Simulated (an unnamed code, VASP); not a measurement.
# Cross-check of CaO between VASP and the unnamed code, part 2 of 2

Aim: how closely do two programs agree when they are given the same cell, functional and k mesh? The cell is taken from a series of runs on this material, whose earlier steps may have relaxed, scaled, displaced or heated it; both programs get it as it stands.

VASP 6.6.1 and the unnamed code.

So far. Step 2 (VASP: single point, HSE06): The run ends at a pressure of 3.16 GPa.

### 3. The unnamed code: single point, HSE06

Level of this step: the unnamed code beside VASP: Kohn-Sham DFT, plane waves, HSE06 (unnamed code).

The unnamed code runs on its PAW soft_1 files.

The same cell, functional, mesh and smearing now go to the unnamed code.

Contents of input.yaml:

```yaml
crystal:
  lattice:
    - [3.370609, 0.0, 0.0]
    - [0.0, 3.370609, 0.0]
    - [0.0, 0.0, 4.766762]
  atoms:
    - { symbol: Ca, position: [0.0, 0.0, 0.0] }
    - { symbol: Ca, position: [0.5, 0.5, 0.5] }
    - { symbol: O, position: [1.0, 0.0, 0.5] }
    - { symbol: O, position: [0.5, 0.5, 1.0] }
kpoints:
  mp_grid: { grid: [6, 6, 4] }
scf:
  occupations: { method: fermi_dirac, width: 0.02 }
hamiltonian:
  xc: hse06
  pseudopotentials: { kind: paw, paw: { folder: soft_1 } }
basis:
  ecutwfc: 600
output:
  forces: true
  stress: true
  write_density: true
  write_potential: true
  elf: true
  volumetric_format: npy
```

Command:

```bash
$ dft run input.yaml --threads 8 --pin off --max-ram 18432MiB --backend cpu --events-out ev --progress --plain --runs-dir out
```

Numbers of over 12 decimals in the logs are rounded to 6 here.

Log:

```text
Warning: output.stress: scf.convergence.dr2_threshold = 1e-7 eV (the SCF's general default) is looser than the 4e-10 eV advised for a printed stress (1e-10 eV for each atom of the cell: 4). What an SCF threshold leaves in a stress goes as its square root, and in the free energy as the threshold itself, and one threshold admits the most on a small cell: [figures from the program's tests cut] Set scf.convergence.dr2_threshold to 4e-10 eV or tighter. The threshold is an SCF's pass mark: one that does not reach it within its budget of iterations ends unconverged, or closes short of it on a stop that the run arms, and scf.convergence.dr2_threshold's page says what that costs each kind of run
Warning: output.stress: scf.exx.energy_threshold = 1e-6 eV is looser than the 4e-8 eV advised for a stress under a hybrid functional (1e-8 eV for each atom of the cell: 4). Every SCF of the exchange loop can meet its threshold on dr2 while the loop round them stops early: no threshold on dr2 bounds what that leaves in the stress. Set scf.exx.energy_threshold to 4e-8 eV or tighter. The threshold is the loop's pass mark: a loop that does not reach it within its budget of cycles ends unconverged, and scf.exx.energy_threshold's page has the law
Engine: dft, aarch64-unknown-linux-gnu
Pseudopotentials: kind: paw
Pseudopotential: Ca, paw, valence charge 10, recommended cutoff 420 eV (normal), soft_1/Ca.paw
Pseudopotential: O, paw, valence charge 6, recommended cutoff 420 eV (normal), soft_1/O.paw
Functional definition: HSE06
  parameter a = 0.25
  parameter omega = 0.11/bohr
  exchange = pbe_x - a*pbe_x_sr(omega) + a*exact_x_sr(omega)
  correlation = pbe_c
Crystal: 4 atoms, lattice volume = 54.155 Å³
Basis set: ecut = 600 eV, 1827 PW (Γ), exchange–correlation on 54×54×80 points (8 copies of the dense FFT grid, shifted against one another)
Bands: 20, of which v1, the nominal top of the filled ones, is band 16 counted from 1 (15 counted from 0)
Symmetry: 32 space group operations
Space group: Fm-3m (ITA 225), of the structure as read, at distance tolerance 3.8e-5 Å
k-points: 30 of 144
Non-local potential: Ca, projectors of the file, l = 0: 3, l = 1: 2, l = 2: 2
Non-local potential: O, projectors of the file, l = 0: 2, l = 1: 2, l = 2: 1
PAW form: soft (Blöchl's): semilocal exchange-correlation on the pseudo side does not see the compensation charge
PAW frozen core: Ca, regenerated for the run's functional, and the local potential with it (the file was generated under x = pbe(κ = 0.804, μ = 0.219515), c = pbe(β = 0.066725))
PAW frozen core: O, regenerated for the run's functional, and the local potential with it (the file was generated under x = pbe(κ = 0.804, μ = 0.219515), c = pbe(β = 0.066725))
PAW one-centre angular grid: Ca, 110 points (default); XC on 64 Gauss nodes
PAW one-centre angular grid: O, 110 points (default); XC on 96 Gauss nodes
Initial density: superposition of atomic densities (chi_scale 0.1, normalization cell, long waves kept (reshape's long-wave potential 0.00 eV rms))
Initial wavefunctions: pseudopotential atomic-orbital guess
Functional: x = pbe(κ = 0.804, μ = 0.219515), c = pbe(β = 0.066725), warm-up for x = pbe(κ = 0.804, μ = 0.219515) + 0.25 (exact − pbe) at short range (hse, ω = 0.207870 Å⁻¹), c = pbe(β = 0.066725); HSE06 as pw.x's `hse` composes it (authors' and Libxc's form: `xc: wpbeh`)
SCF iter   1: F=—  HF=-4776.519109 eV  |F-HF|=—  |Δ(HF+E_count)|=         —  Δρ=9.97e-2  dr2=4.91e0  ethr=1.00e-1  ⟨swp⟩=7.7  Hψ=2204  notcnv=0
preconditioner: auto → none  [insulator: Δε(μ)=2.492 eV  Ē_g=17.091 eV  σ=0.020 eV  W_gap=1.00  n_scr=14 (ndim 8)  ℏωp=26.7 eV  f_vac=0.000  D(μ)=0.00/eV (n_scr^D=0)]
iter 2 solved again at ethr=1.43e-3 eV; its pass at ethr=1.54e-2 eV (dr2=4.57e-1 eV) is discarded
SCF iter   2: F=—  HF=-4775.409593 eV  |F-HF|=—  |Δ(HF+E_count)|=    1.11e0  Δρ=2.88e-2  dr2=4.57e-1  ethr=1.43e-3  ⟨swp⟩=3.9  Hψ=3112  notcnv=0  defer=21
SCF iter   3: F=—  HF=-4775.394590 eV  |F-HF|=—  |Δ(HF+E_count)|=   1.50e-2  Δρ=1.14e-2  dr2=6.51e-2  ethr=1.43e-3  ⟨swp⟩=3.6  Hψ=1335  notcnv=0  defer=13
SCF iter   4: F=—  HF=-4775.435364 eV  |F-HF|=—  |Δ(HF+E_count)|=   4.08e-2  Δρ=2.32e-3  dr2=2.59e-3  ethr=2.03e-4  ⟨swp⟩=5.1  Hψ=1719  notcnv=0  defer=30
SCF iter   5: F=-4775.435995 eV  HF=-4775.436037 eV  |F-HF|=4.19e-5  |Δ(HF+E_count)|=   6.73e-4  Δρ=3.46e-4  dr2=7.15e-5  ethr=8.09e-6  ⟨swp⟩=5.1  Hψ=1772  notcnv=0  defer=48
SCF 1 stopped early in 5 iterations: F = -4775.435995 eV  dr2 = 7.15e-5
  greatest PAW one-centre occupation: 0.995 electrons in one spin orbital (limit 2), on the Ca atom at site 1 (counted from 0), in its partial waves of l = 0
Initial density: handed on by an earlier stage of this run
Initial wavefunctions: those handed on with the density
Functional: x = pbe(κ = 0.804, μ = 0.219515) + 0.25 (exact − pbe) at short range (hse, ω = 0.207870 Å⁻¹), c = pbe(β = 0.066725); HSE06 as pw.x's `hse` composes it (authors' and Libxc's form: `xc: wpbeh`)
Exchange kernel: α = 0.2500, screened, ω = 0.2079 Å⁻¹, Wigner–Seitz truncation, v(0) = 1045.1121 eV·Å³, q-mesh 6×6×4, nearest image of the exchange supercell L = 19.07 Å, pair-density grid 24×24×30, without the augmentation charges, whose exchange is taken in its separable form by FFT convolution over the k-point mesh (sized by the pseudopotential files, 27×27×40 at the most), smooth part of the exact exchange by density-matrix convolution
Frozen-core exchange: fock
SCF iter   1: F=—  HF=-4776.624585 eV  |F-HF|=—  |Δ(HF+E_count)|=         —  Δρ=9.02e-3  dr2=6.96e-2  ethr=2.24e-6  ⟨swp⟩=8.3  Hψ=3080  notcnv=0
preconditioner: auto → none  [insulator: Δε(μ)=5.505 eV  Ē_g=19.793 eV  σ=0.020 eV  W_gap=1.00  n_scr=14 (ndim 8)  ℏωp=26.7 eV  f_vac=0.000  D(μ)=0.00/eV (n_scr^D=0)]
SCF iter   2: F=—  HF=-4776.603090 eV  |F-HF|=—  |Δ(HF+E_count)|=   2.15e-2  Δρ=3.31e-3  dr2=6.85e-3  ethr=2.24e-6  ⟨swp⟩=5.0  Hψ=2379  notcnv=0
SCF iter   3: F=—  HF=-4776.617243 eV  |F-HF|=—  |Δ(HF+E_count)|=   1.42e-2  Δρ=8.97e-4  dr2=3.83e-4  ethr=2.24e-6  ⟨swp⟩=5.1  Hψ=2217  notcnv=0  defer=1
SCF iter   4: F=—  HF=-4776.617185 eV  |F-HF|=—  |Δ(HF+E_count)|=   5.79e-5  Δρ=2.37e-4  dr2=4.99e-5  ethr=9.41e-7  ⟨swp⟩=2.6  Hψ=1152  notcnv=0
SCF iter   5: F=-4776.617429 eV  HF=-4776.617439 eV  |F-HF|=1.02e-5  |Δ(HF+E_count)|=   2.54e-4  Δρ=2.50e-4  dr2=1.62e-5  ethr=9.84e-8  ⟨swp⟩=4.9  Hψ=1795  notcnv=0
SCF 2 stopped early in 5 iterations: F = -4776.617429 eV  dr2 = 1.62e-5
  greatest PAW one-centre occupation: 0.996 electrons in one spin orbital (limit 2), on the Ca atom at site 1 (counted from 0), in its partial waves of l = 0
hybrid outer 1: dexx = +1.854e-2 eV, tail = 5.21e-5 eV
Exchange kernel: α = 0.2500, screened, ω = 0.2079 Å⁻¹, Wigner–Seitz truncation, v(0) = 1045.1121 eV·Å³, q-mesh 6×6×4, nearest image of the exchange supercell L = 19.07 Å, pair-density grid 24×24×30, without the augmentation charges, whose exchange is taken in its separable form by FFT convolution over the k-point mesh (sized by the pseudopotential files, 27×27×40 at the most), smooth part of the exact exchange by density-matrix convolution
Frozen-core exchange: fock
SCF iter   1: F=—  HF=-4776.617356 eV  |F-HF|=—  |Δ(HF+E_count)|=         —  Δρ=6.85e-5  dr2=1.75e-6  ethr=8.14e-7  ⟨swp⟩=5.8  Hψ=1462  notcnv=0
preconditioner: auto → none  [insulator: Δε(μ)=5.308 eV  Ē_g=19.761 eV  σ=0.020 eV  W_gap=1.00  n_scr=14 (ndim 8)  ℏωp=26.7 eV  f_vac=0.000  D(μ)=0.00/eV (n_scr^D=0)]
SCF iter   2: F=—  HF=-4776.617356 eV  |F-HF|=—  |Δ(HF+E_count)|=   4.37e-7  Δρ=9.61e-6  dr2=1.01e-7  ethr=4.62e-9  ⟨swp⟩=4.6  Hψ=1520  notcnv=0
SCF iter   3: F=—  HF=-4776.617357 eV  |F-HF|=—  |Δ(HF+E_count)|=   1.01e-6  Δρ=3.03e-5  dr2=3.92e-7  ethr=3.51e-11  ⟨swp⟩=5.9  Hψ=2485  notcnv=0  defer=11
SCF iter   4: F=-4776.617357 eV  HF=-4776.617357 eV  |F-HF|=2.56e-10  |Δ(HF+E_count)|=   1.09e-7  Δρ=2.25e-6  dr2=1.82e-9  ethr=3.51e-11  ⟨swp⟩=5.0  Hψ=1873  notcnv=0
SCF 3 converged in 4 iterations: F = -4776.617357 eV  dr2 = 1.82e-9
  Residual-converged pass: ⟨swp⟩=2.8  Hψ=1162  notcnv=0  max |occ|·‖R‖ = 2.4e-6 eV (tolerance 2.4e-6 eV)  dr2=1.82e-9  dr2_onsite=3.05e-10  max |Δocc| = 0.0e0
hybrid outer 2: dexx = +9.894e-7 eV, tail = 7.45e-9 eV, Δε = 2.85e-3 eV (about 4.98e-5 eV left of the loop's levels)
hybrid SCF converged: 2 outer / 9 inner (+5 warm-up), last move |dexx| = 9.89e-7 eV, tail = 7.45e-9 eV
Stability not checked: this state was not tested for a lower state beside it, because the functional holds exact exchange (a hybrid, or Hartree-Fock), whose exchange loop this test does not read (fock_operator; see scf.lower_state_search)
Free energy (F): -4776.617357 eV
Frozen-core exchange: fock
Harris-Foulkes:  -4776.617357 eV  (|F-HF|=2.56e-10)
Internal energy: -4776.617357 eV  (E = F + TS)
E sigma→0 (E₀):  -4776.617357 eV
Fermi energy:    9.562692 eV
--- Per-component energies (eV) ---
  E_band       = -255.731516
  E_kinetic    = 854.644870
  E_local      = -1755.677717  (includes V_loc(G=0)·N_el)
  E_nonlocal   = 281.803306
  E_hartree    = 583.058287
  E_xc         = -323.535689
  E_vxc        = -402.673604  (∫ρ·V_xc dr)
  E_exx        = -96.785603  (= α·E_x^exact, valence–valence)
  E_paw        = -2041.116525  (= ΣΔE_a)
  E_vpaw       = -206.373342  (= ΣTr[D̂ρ^β])
  E_aug_tail   = 0.000375  (compensation charges beyond the density's cutoff)
  E_ewald      = -2278.650889
  E_core_change = -0.357770  (= ΣΔE_core)
  E_smearing   = -0.000000  (= −TS)
  E_closure    = -0.000000  (closes the sum)
  Σ components = -4776.617357   (vs F -4776.617357, Δ=9.09e-13)
--- Forces (eV/Å), atoms counted from 1 ---
  atom   1  Ca     0.00000000    -0.00000000     0.00000000
  atom   2  Ca     0.00000000     0.00000000     0.00000000
  atom   3  O      0.00000000     0.00000000     0.00000000
  atom   4  O      0.00000000     0.00000000    -0.00000000
  max |Σ_I F_I| component: 4.90e-29 eV/Å
--- Stress (GPa, compression-positive) ---
        2.336399      -0.000000       0.000000
        0.000000       2.336399       0.000000
        0.000000       0.000000       2.339512
  P = ⅓ Tr σ = 2.3374 GPa (23.374 kbar)
--- Band table (eV; the first three rows and the last of 30) ---
  k-point 0: bands = [... 12 lower, 6.4917, 6.9080, 6.9082, 6.9082, 12.2172, 13.3751]
  k-point 1: bands = [... 12 lower, 6.5000, 6.5000, 6.7819, 6.7819, 12.5309, 14.1674]
  k-point 2: bands = [... 12 lower, 6.5845, 6.5845, 6.5845, 6.5845, 13.4045, 13.4045]
  k-point 29: bands = [... 12 lower, 5.7651, 5.7651, 5.7651, 5.7651, 15.1863, 15.1863]
  guard bands above this table: 2 of the run's 20 bands. The solve was not asked for them (output.publish_guard_bands: true or output.eigenvalues: true publishes all)
```

Together with a second run for the bands (not shown), it took 9.9 min on 8 threads of Arm Neoverse N1, shared host.

The run ends at a pressure of 2.34 GPa.

### 4. Side by side

Known differences besides the potentials themselves: exact exchange at q = 0 is treated differently, which shows on coarse meshes; VASP keeps PBE cores, the unnamed code makes them for the functional; the cutoff is 600 eV in the unnamed code and 520 eV in VASP; VASP takes a coarser grid for exact exchange (PRECFOCK = Fast). Total energies have different zeros and are not compared.

Compared:

```
              quantity  unnamed  VASP  difference
        pressure (GPa)    2.34   3.16       -0.82
gap on the k mesh (eV)   5.309  5.292      +0.017
```

A gap on the mesh is an upper bound, since the band edges may lie between its points.

### 5. Outcome

| Item | Value |
| --- | --- |
| difference in gap on the k mesh (single point, HSE06) | 0.017 eV |
| difference in pressure (single point, HSE06) | -0.82 GPa |

What this shows: The difference in pressure is -0.82 GPa (single point, HSE06), within the 1 GPa picked in this series as the mark of a large difference. Such differences can come from data sets, numerical settings and the points named under the comparisons, not from the functional's error against experiment.

[Lines on the potential files, build, host, timing and source positions are cut from VASP's logs without a mark.]

[Logs are printed without paths, hosts, clocks, repeated set-up lines and the standing remarks that a program may print on its own settings, such as how far it seeks lower states.]

[Hosts, paths, dates, database ids (printed as entryN), source tags and the programs' standing remarks are cut or masked in the printed files.]

[VASP runs that did not converge can be left out without a line of their own.]
